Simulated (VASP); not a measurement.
Computed with r2SCAN meta-GGA, VASP's PBE PAW potentials (set 64) (plane waves; VASP).

VASP ran on this input.

File KPOINTS:
```
Regular mesh
0
Gamma
  8 8 8
```

POSCAR:
```
KF
1
    0.0000000000     2.6589489992     2.6589489992
    2.6589489992     0.0000000000     2.6589489992
    2.6589489992     2.6589489992    -0.0000000000
K F
1 1
Direct
  0.0000000000   0.0000000000   0.0000000000
  0.5376088447   0.4623911553   0.5376088447
```

### INCAR
```
! general
SYSTEM  = KF
PREC    = Accurate
ENCUT   = 600
LREAL   = .FALSE.
LASPH   = .TRUE.

! electronic loop
EDIFF   = 1E-7
NELM    = 100
ALGO    = Normal
LMIXTAU = .TRUE.

! smearing
ISMEAR  = 0
SIGMA   = 0.05

! functional
METAGGA = R2SCAN

! ions
ISIF    = 2

! output
LWAVE   = .FALSE.
LCHARG  = .FALSE.
```

POTCAR, in this order: K_sv F (PBE.64 set). Program: vasp_std.

Q: What will the output report for the number of irreducible k-points (NKPTS), number of bands (NBANDS), largest plane-wave count, number of space-group operations, FFT grid (NGX, NGY, NGZ)?

A: 
```
Item                                          Result
--------------------------------------  ------------
number of irreducible k-points (NKPTS)            59
number of bands (NBANDS)                          12
largest plane-wave count                        1283
number of space-group operations                   8
FFT grid (NGX, NGY, NGZ)                30 × 30 × 30
```

The compound is KF in the rock salt structure. This cell was strained or had an atom moved on purpose.
